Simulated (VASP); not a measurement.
# KYS3 (Pm-3m) in VASP: a series of runs, part 2 of 2

VASP 6.6.1. The steps go on from the part before.

### 4 Single point, r2SCAN

The input, POSCAR:

```
KYS3
1.0
    5.2955986054      0.0000000000      0.0000000000
    0.0000000000      5.2955986054      0.0000000000
    0.0000000000      0.0000000000      5.2955986054
K Y S
1 1 3
Direct
    0.0000000000      0.0000000000      0.0000000000
    0.5000000000      0.5000000000      0.5000000000
    0.5000000000      0.5000000000      0.0000000000
    0.0000000000      0.5000000000      0.5000000000
    0.5000000000      0.0000000000      0.5000000000
```

The input, INCAR.step1:

```
SYSTEM = KYS3
  ALGO = Normal
  EDIFF = 1E-4
  ENCUT = 520
  GGA = PE
  ISMEAR = -1
  LASPH = .True.
  LCHARG = .False.
  LREAL = .False.
  LWAVE = .True.
  NBANDS = 27
  NELM = 80
  PREC = Accurate
  SIGMA = 0.02
```

The input, INCAR.step2:

```
SYSTEM = KYS3
  ALGO = Normal
  EDIFF = 1E-7
  ENCUT = 520
  ISIF = 2
  ISMEAR = -1
  ISTART = 1
  LASPH = .True.
  LCHARG = .False.
  LMIXTAU = .True.
  LREAL = .False.
  LWAVE = .False.
  METAGGA = R2SCAN
  NBANDS = 27
  NELM = 80
  PREC = Accurate
  SIGMA = 0.02
```

The input, KPOINTS:

```
k-points
0
Gamma
  4 4 4
  0 0 0
```

Potentials or basis: VASP PAW PBE potentials, release 64 (K_sv, Y_sv, S).

The run is started by

```sh
cat potpaw_PBE.64/K_sv/POTCAR potpaw_PBE.64/Y_sv/POTCAR potpaw_PBE.64/S/POTCAR > POTCAR
cp INCAR.step1 INCAR
mpirun -np 1 vasp_std > vasp.out
cp INCAR.step2 INCAR
mpirun -np 1 vasp_std > vasp.out
```

OUTCAR:

```text
SYSTEM = KYS3
   EDIFF = 1E-7
   ENCUT = 520
   ISIF = 2
   ISMEAR = -1
   ISTART = 1
   LASPH = .True.
   LREAL = .False.
   METAGGA = R2SCAN
   NELM = 80
   PREC = Accurate

 ion  position               nearest neighbor table
   1  0.000  0.000  0.000-
   2  0.500  0.500  0.500-   3 2.65   4 2.65   5 2.65   3 2.65   5 2.65   4 2.65
   3  0.500  0.500  0.000-   2 2.65   2 2.65
   4  0.000  0.500  0.500-   2 2.65   2 2.65
   5  0.500  0.000  0.500-   2 2.65   2 2.65

  LATTYP: Found a simple cubic cell.
 ALAT       =     5.2955986054

  Lattice vectors:

 A1 = (   5.2955986054,   0.0000000000,   0.0000000000)
 A2 = (   0.0000000000,   5.2955986054,   0.0000000000)
 A3 = (   0.0000000000,   0.0000000000,   5.2955986054)

Analysis of symmetry for initial positions (statically):
=====================================================================
 Subroutine PRICEL returns:
 Original cell was already a primitive cell.

 Routine SETGRP: Setting up the symmetry group for a
 simple cubic supercell.

 Subroutine GETGRP returns: Found 48 space group operations
 (whereof 48 operations were pure point group operations)
 out of a pool of 48 trial point group operations.

The static configuration has the point symmetry O_h .

Analysis of symmetry for dynamics (positions and initial velocities):
=====================================================================
 Subroutine PRICEL returns:
 Original cell was already a primitive cell.

 Routine SETGRP: Setting up the symmetry group for a
 simple cubic supercell.

 Subroutine GETGRP returns: Found 48 space group operations
 (whereof 48 operations were pure point group operations)
 out of a pool of 48 trial point group operations.

The dynamic configuration has the point symmetry O_h .

[... 105 lines left out ...]
   EFERMI_NEDOS =   21; number of points for ismear=-14 and -15
   IALGO  =     38    algorithm
   IMIX   =      4    mixing-type and parameters
     AMIX     =   0.40;   BMIX     =  1.00
     AMIX_MAG =   1.60;   BMIX_MAG =  1.00
  volume/ion in A,a.u.               =      29.70       200.43
  Fermi-wavevector in a.u.,A,eV,Ry     =   1.039332  1.964053 14.697163  1.080211
  Thomas-Fermi vector in A             =   2.173857
   LORBIT       =      0    0 simple, 1 ext, 2 COOP (PROOUT), +10 PAW based schemes
   METAGGA = R2SCAN    functional components
   LHFCALC =     F    Hartree Fock is set to
   AEXX    =    0.0000 exact exchange contribution
   IVDW    =     0    specifies the selected vdW correction
   LEPSILON=     F    determine dielectric tensor
   LRPA    =     F    only Hartree local field effects (RPA)
 non-spin polarized calculation
  energy-cutoff  :      520.00
  volume of cell :      148.51
 maximum number of plane-waves:      4032
 NGX is ok and might be reduce to    40
   NGX = 19   NGY = 19   NGZ = 19

 number of electron      38.0000010 magnetization

 Free energy of the ion-electron system (eV)
  ---------------------------------------------------
  ext. energy  EPLUGINS =         0.00000000
  ---------------------------------------------------
  free energy    TOTEN  =       -56.31221677 eV

  energy without entropy =      -56.29537627  energy(sigma->0) =      -56.30379652

 E-fermi :   0.2923     XC(G=0):  -8.5968

 val. band max:        0.2490694957   @ k =   0.5000   0.0000   0.0000
 cond. band min:       0.2981765170   @ k =   0.2500   0.0000   0.0000
 fundamental gap:      0.0491070213
 Fermi energy:         0.2923153154

 k-point     1 :       0.0000    0.0000    0.0000
  band No.  band energies     occupation
      1     -41.8491      2.00000
      2     -29.9562      2.00000
      3     -21.2813      2.00000
      4     -21.2812      2.00000
      5     -21.2812      2.00000
      6     -12.6558      2.00000
[... 289 lines left out ...]
     26       7.3203      0.00000
     27       7.3203      0.00000

------------------------ aborting loop because EDIFF is reached ----------------------------------------

  FORCE on cell =-STRESS in cart. coord.  units (eV):
  Direction    XX          YY          ZZ          XY          YZ          ZX
  --------------------------------------------------------------------------------------
  -------------------------------------------------------------------------------------
  Total        0.1009243      0.1009243      0.1009243      0.0000000      0.0000000     -0.0000000
  in kB        1.0888331      1.0888331      1.0888331      0.0000000      0.0000000     -0.0000000
  external PRESSURE =       1.0888331 kB  Pullay stress =       0.0000000 kB

 VOLUME and BASIS-vectors are now :
 -----------------------------------------------------------------------------
  energy-cutoff  :      520.00
  volume of cell :      148.51
      direct lattice vectors                 reciprocal lattice vectors
     5.295598605  0.000000000  0.000000000     0.188836065  0.000000000  0.000000000
     0.000000000  5.295598605  0.000000000     0.000000000  0.188836065  0.000000000
     0.000000000  0.000000000  5.295598605     0.000000000  0.000000000  0.188836065

 POSITION                                       TOTAL-FORCE (eV/Angst)
 -----------------------------------------------------------------------------------
      0.00000      0.00000      0.00000         0.000000      0.000000      0.000000
      2.64780      2.64780      2.64780         0.000000      0.000000      0.000000
      2.64780      2.64780      0.00000         0.000000      0.000000      0.000000
      0.00000      2.64780      2.64780         0.000000      0.000000      0.000000
      2.64780      0.00000      2.64780         0.000000      0.000000      0.000000
 -----------------------------------------------------------------------------------
    total drift:                                0.000000      0.000000     -0.000000

  FREE ENERGIE OF THE ION-ELECTRON SYSTEM (eV)
  ---------------------------------------------------
  free  energy   TOTEN  =       -56.3122167707 eV

  energy  without entropy=      -56.2953762742  energy(sigma->0) =      -56.30379652
```

It took 3.1 min on 1 thread of AMD EPYC 7R13 (Zen 3), shared host; peak memory 0.25 GiB.

What came out:

```yaml
Free_energy: -56.3122 eV
Pressure: 0.1 GPa
Band_gap_on_the_k_mesh: zero (bands 19 and 20 overlap by 0.56 eV)
```

Caveat: the PAW data sets were made with another functional, which shifts forces and pressure a little.

### 5 Overview

```tsv
cell	k mesh	gap on the mesh (eV)	pressure (GPa)
a = 5.296 Å, 5 atoms	5 × 5 × 5	none	0.0
a = 5.260 Å, 5 atoms	4 × 4 × 4	none	1.0
a = 5.296 Å, 5 atoms	4 × 4 × 4	none	0.1
```

Alike in all rows: task single point; level r2SCAN; potentials or basis VASP PAW PBE potentials, release 64 (K_sv, Y_sv, S); no spin polarisation; cutoff (eV) 520; smearing fermi-dirac 0.02 eV.

Caveats: the PAW data sets were made with another functional, which shifts forces and pressure a little.

Total energies depend on the potentials used, so only differences within one code and one set of settings carry meaning.

The gap in the log of VASP goes by the Fermi energy; the results here count the filled bands.